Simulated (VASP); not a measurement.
# V on the Fe site in Fe

Aim: the formation energy and local structure of V on the Fe site in Fe.

Method: PBEsol, spin-polarised from a ferromagnetic start (one magnetic atom a cell); plane waves and PAW (Fe), in the first sound run; inputs show where later runs differ, in VASP 6.6.1.

## Step 1: The host crystal

The structure is cubic, space group Im-3m (No. 229). Conventional cell: a = 2.870 Å, b = 2.870 Å, c = 2.870 Å, α = 90.00°, β = 90.00°, γ = 90.00°. Nearest to Fe lie 8 Fe at 2.49 Å.

Coordinates:

```cif
data_structure
_symmetry_space_group_name_H-M 'P 1'
_symmetry_Int_Tables_number 1
_cell_length_a 2.4855
_cell_length_b 2.4855
_cell_length_c 2.4855
_cell_angle_alpha 109.471
_cell_angle_beta 109.471
_cell_angle_gamma 109.471
_cell_volume 11.82
loop_
_atom_site_label
_atom_site_type_symbol
_atom_site_fract_x
_atom_site_fract_y
_atom_site_fract_z
_atom_site_occupancy
Fe1 Fe 0.00000 0.00000 0.00000 1
```

## Step 2: The host at zero pressure

The later steps need the crystal at this functional's own lattice; a raised cutoff keeps the stress reliable while the cell changes.

Input file INCAR:

```
SYSTEM = Fe
PREC = Accurate
ENCUT = 350
EDIFF = 1E-06
NELM = 120
ISMEAR = 1
SIGMA = 0.15
LREAL = .FALSE.
ALGO = Normal
GGA = PS
NBANDS = 12
ISPIN = 2
MAGMOM = 3
LASPH = .TRUE.
LMAXMIX = 4
LORBIT = 11
LWAVE = .FALSE.
LCHARG = .FALSE.
KPAR = 8
IBRION = 2
NSW = 40
ISIF = 3
EDIFFG = -0.02
POTIM = 0.4
```

Input file POSCAR:

```
Fe
1.0
   -1.4350000000      1.4350000000      1.4350000000
    1.4350000000     -1.4350000000      1.4350000000
    1.4350000000      1.4350000000     -1.4350000000
Fe
1
Direct
    0.0000000000      0.0000000000      0.0000000000
```

Input file KPOINTS:

```
Automatic mesh
0
Gamma
16 16 16
0 0 0
```

PAW data sets: Fe (PBE family, release 64).

Run with:

```console
> mpirun -np 8 vasp_std
```

What it wrote:

```text
[banner, memory and clock lines left out]
running    8 mpi-ranks, on    1 nodes
 distrk:  each k-point on    1 cores,    8 groups
 distr:  one band on    1 cores,    1 groups

 POSCAR found type information on POSCAR Fe
 POSCAR found :  1 types and       1 ions
|                                                                             |
|           W    W    AA    RRRRR   N    N  II  N    N   GGGG   !!!           |
|           W    W   A  A   R    R  NN   N  II  NN   N  G    G  !!!           |
|           W    W  A    A  R    R  N N  N  II  N N  N  G       !!!           |
|           W WW W  AAAAAA  RRRRR   N  N N  II  N  N N  G  GGG   !            |
|           WW  WW  A    A  R   R   N   NN  II  N   NN  G    G                |
|           W    W  A    A  R    R  N    N  II  N    N   GGGG   !!!           |
|                                                                             |
|     For optimal performance we recommend to set                             |
|       NCORE = 2 up to number-of-cores-per-socket                            |
|     NCORE specifies how many cores store one orbital (NPAR=cpu/NCORE).      |
|     This setting can greatly improve the performance of VASP for DFT.       |
|     The default, NCORE=1 might be grossly inefficient on modern             |
|     multi-core architectures or massively parallel machines. Do your        |
|     Unfortunately you need to use the default for GW and RPA                |
|     calculations (for HF NCORE is supported but not extensively tested      |
|     yet).                                                                   |
|                                                                             |

|                                                                             |
|               ----> ADVICE to this user running VASP <----                  |
|                                                                             |
|     You enforced a specific xc type in the INCAR file but a different       |
|     [... a line on the potential file left out ...]
|     I HOPE YOU KNOW WHAT YOU ARE DOING!                                     |
|                                                                             |

 LDA part: xc-table for (Slater+PW92), standard interpolation
 POSCAR, INCAR and KPOINTS ok, starting setup
 FFT: planning ... GRIDC
 FFT: planning ... GRID_SOFT
 FFT: planning ... GRID
 WAVECAR not read
 entering main loop
       N       E                     dE             d eps       ncg     rms          rms(c)
DAV:   1     0.135382431850E+02    0.13538E+02   -0.30293E+03  7760   0.585E+02
DAV:   2    -0.945728048227E+01   -0.22996E+02   -0.21039E+02  7272   0.109E+02
DAV:   3    -0.996253797864E+01   -0.50526E+00   -0.50319E+00  8124   0.185E+01
DAV:   4    -0.996419268585E+01   -0.16547E-02   -0.16546E-02  7712   0.956E-01
DAV:   5    -0.996420326449E+01   -0.10579E-04   -0.10578E-04  8104   0.782E-02    0.115E+01
DAV:   6    -0.897674066803E+01    0.98746E+00   -0.12390E+01  7812   0.450E+01    0.597E+00
DAV:   7    -0.888424159176E+01    0.92499E-01   -0.87070E-01  8056   0.114E+01    0.337E+00
DAV:   8    -0.887797538125E+01    0.62662E-02   -0.67253E-03  8260   0.512E-01    0.135E+00
DAV:   9    -0.886973973704E+01    0.82356E-02   -0.81571E-03  9208   0.485E-01    0.362E-01
DAV:  10    -0.887009543002E+01   -0.35569E-03   -0.66365E-04  7728   0.238E-01    0.787E-02
DAV:  11    -0.887009621115E+01   -0.78114E-06   -0.17995E-04  8800   0.101E-01    0.377E-02
DAV:  12    -0.887009836213E+01   -0.21510E-05   -0.29160E-06  6056   0.171E-02    0.183E-02
DAV:  13    -0.887010267443E+01   -0.43123E-05   -0.40711E-06  5596   0.142E-02    0.150E-02
DAV:  14    -0.887010044302E+01    0.22314E-05   -0.73802E-07  3672   0.921E-03    0.576E-04
DAV:  15    -0.887010048081E+01   -0.37787E-07   -0.21313E-08  3620   0.127E-03
   1 F= -.88701005E+01 E0= -.88703711E+01  d E =-.887010E+01  mag=     2.2739
 curvature:   0.00 expect dE= 0.000E+00 dE for cont linesearch  0.000E+00
 trial: gam= 0.00000 g(F)=  0.235E-63 g(S)=  0.156E+00 ort = 0.000E+00 (trialstep = 0.100E+01)
 search vector abs. value=  0.156E+00
 bond charge predicted
       N       E                     dE             d eps       ncg     rms          rms(c)
DAV:   1    -0.103150074696E+02   -0.14449E+01   -0.25138E+01  7884   0.704E+01    0.119E+01
DAV:   2    -0.898132892277E+01    0.13337E+01   -0.87018E+00  7804   0.391E+01    0.827E+00
DAV:   3    -0.893537424146E+01    0.45955E-01   -0.26199E-01  7996   0.684E+00    0.382E+00
DAV:   4    -0.892084006944E+01    0.14534E-01   -0.48478E-03  7768   0.641E-01    0.785E-01
DAV:   5    -0.890933150878E+01    0.11509E-01   -0.16057E-02  8072   0.806E-01    0.151E-01
DAV:   6    -0.890937997013E+01   -0.48461E-04   -0.75454E-04  8124   0.303E-01    0.716E-02
DAV:   7    -0.890937096947E+01    0.90007E-05   -0.24745E-05  7312   0.543E-02    0.331E-02
DAV:   8    -0.890937453984E+01   -0.35704E-05   -0.54162E-06  7688   0.290E-02    0.744E-03
DAV:   9    -0.890937420228E+01    0.33756E-06   -0.33021E-07  4292   0.551E-03
   2 F= -.89093742E+01 E0= -.89091016E+01  d E =-.392737E-01  mag=     2.0073
[...]
3 F= -.89252177E+01 E0= -.89250532E+01  d E =-.551172E-01  mag=     2.0873
 curvature:  -0.30 expect dE=-0.186E-04 dE for cont linesearch -0.186E-04
 ZBRENT: interpolating
 opt :   0.6812  next Energy=    -8.925234 (dE=-0.551E-01)
 bond charge predicted
       N       E                     dE             d eps       ncg     rms          rms(c)
DAV:   1    -0.892549973377E+01   -0.28195E-03   -0.47250E-03  7812   0.103E+00    0.157E-01
DAV:   2    -0.892526028566E+01    0.23945E-03   -0.22225E-03  7836   0.573E-01    0.129E-01
DAV:   3    -0.892524057297E+01    0.19713E-04   -0.10960E-04  8020   0.137E-01    0.508E-02
DAV:   4    -0.892523844887E+01    0.21241E-05   -0.13307E-06  6660   0.153E-02    0.108E-02
DAV:   5    -0.892523701778E+01    0.14311E-05   -0.28607E-06  7352   0.129E-02    0.170E-03
DAV:   6    -0.892523680515E+01    0.21263E-06   -0.49301E-08  3536   0.190E-03
   4 F= -.89252368E+01 E0= -.89250706E+01  d E =-.551363E-01  mag=     2.0841
 curvature:  -0.26 expect dE=-0.392E-06 dE for cont linesearch -0.392E-06
 trial: gam= 0.00000 g(F)=  0.150E-62 g(S)=  0.152E-05 ort =-0.487E-03 (trialstep = 0.936E+00)
 search vector abs. value=  0.152E-05
 reached required accuracy - stopping structural energy minimisation
```

Run time: 18 s. Hardware: 8 MPI ranks of AMD EPYC 7R43, shared host; peak memory 0.85 GiB; 2.3 min of CPU time.

The logs omit lines about the potential files and the build; timing stands in the text.

OUTCAR, selected parts (step 2):

```text
ion  position               nearest neighbor table
   1  0.000  0.000  0.000-

  LATTYP: Found a body centered cubic cell.
 ALAT       =     2.8700000000

 Subroutine GETGRP returns: Found 48 space group operations
 (whereof 48 operations were pure point group operations)

The static configuration has the point symmetry O_h .

 Found    145 irreducible k-points:

   k-points           NKPTS =    145   k-points in BZ     NKDIM =    145   number of bands    NBANDS=     12

   dimension x,y,z NGX =    16 NGY =   16 NGZ =   16
   dimension x,y,z NGXF=    32 NGYF=   32 NGZF=   32

   ENCUT  =  350.0 eV  25.72 Ry    5.07 a.u.   3.79  3.79  3.79*2*pi/ulx,y,z

   NELECT =       8.0000    total number of electrons

 k-points in reciprocal lattice and weights: Automatic mesh
   0.00000000  0.00000000  0.00000000       0.000
   0.06250000  0.00000000  0.00000000       0.003
   0.12500000  0.00000000  0.00000000       0.003
   0.18750000  0.00000000  0.00000000       0.003
   0.25000000  0.00000000  0.00000000       0.003
   0.31250000  0.00000000  0.00000000       0.003
   0.37500000  0.00000000  0.00000000       0.003
   0.43750000  0.00000000  0.00000000       0.003
   0.50000000  0.00000000  0.00000000       0.001
[...]
0.50000000  0.50000000  0.43750000       0.003
   0.50000000  0.50000000  0.50000000       0.000

 average (electrostatic) potential at core
       1 -42.7003

 E-fermi :   6.2705

 spin component 1
 k-point     1 :       0.0000    0.0000    0.0000
  band No.  band energies     occupation
    ...
      2       3.8340      1.00000
      3       3.8340      1.00000
      4       3.8340      1.00000
      5       5.1988      1.00000
      6       5.1988      1.00000
      7      31.6785      0.00000
      8      31.6785      0.00000
      9      31.6785      0.00000
     10      37.1401      0.00000
     11      37.1401      0.00000
    ...

 k-point     2 :       0.0625    0.0000    0.0000
  band No.  band energies     occupation
    ...
      2       3.7852      1.00000
      3       3.8297      1.00000
      4       3.9288      1.00000
      5       5.1497      1.00000
      6       5.2027      1.00000
      7      30.6522      0.00000
      8      31.4530      0.00000
      9      31.5887      0.00000
     10      36.5515      0.00000
     11      37.5770      0.00000
    ...

 k-point     3 :       0.1250    0.0000    0.0000
  band No.  band energies     occupation
    ...
      2       3.6477      1.00000
      3       3.7991      1.00000
      4       4.2043      1.00000
      5       5.0444      1.00000
      6       5.2157      1.00000
      7      28.3479      0.00000
      8      30.6398      0.00000
      9      31.3693      0.00000
     10      35.4428      0.00000
     11      36.2187      0.00000
    ...

 k-point     4 :       0.1875    0.0000    0.0000
  band No.  band energies     occupation
    ...
      2       3.4470      1.00000
      3       3.7184      1.00000
      4       4.6339      1.00000
      5       4.9802      1.00000
      6       5.2403      1.00000
      7      25.5385      0.00000
      8      29.3420      0.00000
      9      31.1120      0.00000
     10      33.3108      0.00000
     11      35.2953      0.00000
    ...

 k-point     5 :       0.2500    0.0000    0.0000
  band No.  band energies     occupation
    ...
      2       3.2165      1.00000
      3       3.6720      1.00000
      4       5.0135      1.00000
      5       5.1698      1.00000
      6       5.2766      1.00000
      7      22.5821      0.00000
      8      27.9494      0.00000
      9      30.8764      0.00000
     10      31.3639      0.00000
     11      34.7434      0.00000
    ...

 k-point     6 :       0.3125    0.0000    0.0000
  band No.  band energies     occupation
    ...
      2       2.9927      1.00000
      3       3.9441      1.00000
      4       5.1215      1.00000
      5       5.3216      1.00000
      6       5.7438      1.00000
      7      19.6892      0.00000
      8      26.7147      0.00000
      9      29.6829      0.00000
     10      30.6899      0.00000
     11      34.5067      0.00000
    ...

  Total        0.0036187      0.0036187      0.0036187      0.0000000     -0.0000000     -0.0000000
  in kB        0.5383273      0.5383273      0.5383273      0.0000000     -0.0000000     -0.0000000
  external PRESSURE =       0.5383273 kB  Pullay stress =       0.0000000 kB

  energy-cutoff  :      350.00
  volume of cell :       10.77
      direct lattice vectors                 reciprocal lattice vectors
    -1.391189265  1.391189265  1.391189265     0.000000000  0.359404729  0.359404729
     1.391189265 -1.391189265  1.391189265     0.359404729  0.000000000  0.359404729
     1.391189265  1.391189265 -1.391189265     0.359404729  0.359404729  0.000000000

 POSITION                                       TOTAL-FORCE (eV/Angst)
 -----------------------------------------------------------------------------------
      1.39119     -1.39119      1.39119         0.000000      0.000000      0.000000
 -----------------------------------------------------------------------------------
    total drift:                                0.000000     -0.000000      0.000000

  FREE ENERGIE OF THE ION-ELECTRON SYSTEM (eV)
  ---------------------------------------------------
  free  energy   TOTEN  =        -8.9252368052 eV

  energy  without entropy=       -8.9247381070  energy(sigma->0) =       -8.92507057

 reached required accuracy - stopping structural energy minimisation

 total charge
# of ion       s       p       d       tot
------------------------------------------
    1        0.514   0.594   6.279   7.387

 magnetization (x)
# of ion       s       p       d       tot
------------------------------------------
    1       -0.012  -0.047   2.122   2.064

[... 6 further parts left out ...]
```

The cell holds one magnetic atom, so no antiferromagnetic order fits into it. The PAW data sets were made with PBE, which is usual practice but a small mismatch for other functionals. After so large a change of volume the plane waves of the start cell no longer fit, so the final stress carries a basis-set error. The run keeps the 48 symmetry operations of its start, so it cannot find a distortion of lower symmetry.

The steps of the relaxation:

| step | energy less that of the first step (eV) | largest force (eV/Å) | pressure (GPa) | volume (Å³) |
| --- | --- | --- | --- | --- |
| 1 | 0.0000 | 0.0000 | -15.74 | 11.82 |
| 2 | -0.0393 | 0.0000 | 11.24 | 10.30 |
| 3 | -0.0551 | 0.0000 | -0.34 | 10.79 |
| 4 | -0.0551 | 0.0000 | 0.05 | 10.77 |

```csv
"conventional cell, symmetrised",before,after,change
a (Å),2.870,2.782,-3.1 %
b (Å),2.870,2.782,-3.1 %
c (Å),2.870,2.782,-3.1 %
volume (Å³/atom),11.82,10.77,-8.9 %
```

Final coordinates:

```cif
data_structure
_symmetry_space_group_name_H-M 'P 1'
_symmetry_Int_Tables_number 1
_cell_length_a 2.4096
_cell_length_b 2.4096
_cell_length_c 2.4096
_cell_angle_alpha 109.471
_cell_angle_beta 109.471
_cell_angle_gamma 109.471
_cell_volume 10.77
loop_
_atom_site_label
_atom_site_type_symbol
_atom_site_fract_x
_atom_site_fract_y
_atom_site_fract_z
_atom_site_occupancy
Fe1 Fe 0.00000 0.00000 0.00000 1
```

This step gave:

```yaml
electronic_cycles: 39
electrons: 8
free_energy_toten: -8.925 eV
energy_at_zero_smearing: -8.925 eV
fermi_energy: 6.271 eV
moment_of_the_cell_from_the_last_line_of_the_log: 2.084 μB
labelled_metallic_from_the_levels_on_this_mesh: yes
```

Spin moment in the PAW sphere by atom:

| atom | spin moment in the PAW sphere (μB) |
| --- | --- |
| Fe1 | 2.06 |

The run ended after 4 ionic steps, 0.055 eV below its first step, once forces and stress met EDIFFG = -0.02.

(Continued in part 2 of 4.)

[Lines on the potential files, build, host, timing and source positions are cut from VASP's logs without a mark.]

[Logs are printed without paths, hosts, clocks, repeated set-up lines and the standing remarks that a program may print on its own settings, such as how far it seeks lower states.]

[Hosts, paths, dates, database ids (printed as entryN), source tags and the programs' standing remarks are cut or masked in the printed files.]

[In band tables of VASP the shares of atoms and orbitals are scaled to a sum of 1 inside the atoms' spheres.]

[Runs that stopped without an error message from VASP are left out.]
